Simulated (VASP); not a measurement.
VASP runs on AlAs (space group F-43m) share one base input (PBE GGA, plane waves, VASP's PBE PAW potentials (set 64)) and change the settings named in each case.

INCAR:
```
SYSTEM = AlAs
LCHARG = .FALSE.
ISIF = 2   # forces and stress, cell fixed
ALGO = Normal
LREAL = .FALSE.
LMAXMIX = 4   # l cut-off of mixed one-centre charges
NELM = 100
LASPH = .TRUE.
ENCUT = 300   # plane-wave cut-off (eV)
LWAVE = .FALSE.
GGA = PE
PREC = Accurate
EDIFF = 1E-6   # SCF stop (eV)
ISMEAR = 0
SIGMA = 0.01   # width (eV)
```

File POSCAR:
```
AlAs
1
    0.0000000000     2.8271160000     2.8271160000
    2.8271160000     0.0000000000     2.8271160000
    2.8271160000     2.8271160000     0.0000000000
Al As
1 1
Direct
  0.0000000000   0.0000000000   0.0000000000
  0.7500000000   0.7500000000   0.7500000000
```

KPOINTS:
```
Automatic mesh
0
gamma
10 10 10
0 0 0
```

POTCAR, in this order: Al As (PBE.64 set). Program: vasp_std.

```csv
change,E(σ→0) (eV/atom),pressure (GPa),gap on the mesh (eV)
base run,-4.6840,3.03,1.43
GGA = PS,?,?,?
"GGA_COMPAT = .FALSE., LNONCOLLINEAR = .TRUE., LSORBIT = .TRUE., MAGMOM = 0.0 0.0 0.0 0.0 0.0 0.0, program vasp_ncl",-4.6896,3.05,1.33
KPOINTS 2×2×2 Γ-centred mesh,?,?,?
```

Question: Fill in the missing entries.

Answer: 
- KPOINTS 2×2×2 Γ-centred mesh, E(σ→0) (eV/atom): -3.6881
- KPOINTS 2×2×2 Γ-centred mesh, pressure (GPa): 8.30
- KPOINTS 2×2×2 Γ-centred mesh, gap on the mesh (eV): 1.26
- GGA = PS, E(σ→0) (eV/atom): -5.0298
- GGA = PS, pressure (GPa): 1.06
- GGA = PS, gap on the mesh (eV): 1.31

Energies of different potentials or functionals have different zeros.

The structure comes from a computed database's AlAs entry; how it stands against other phases isn't given here. The cell was not relaxed at this level, its lattice was scaled by up to 2.5 %.
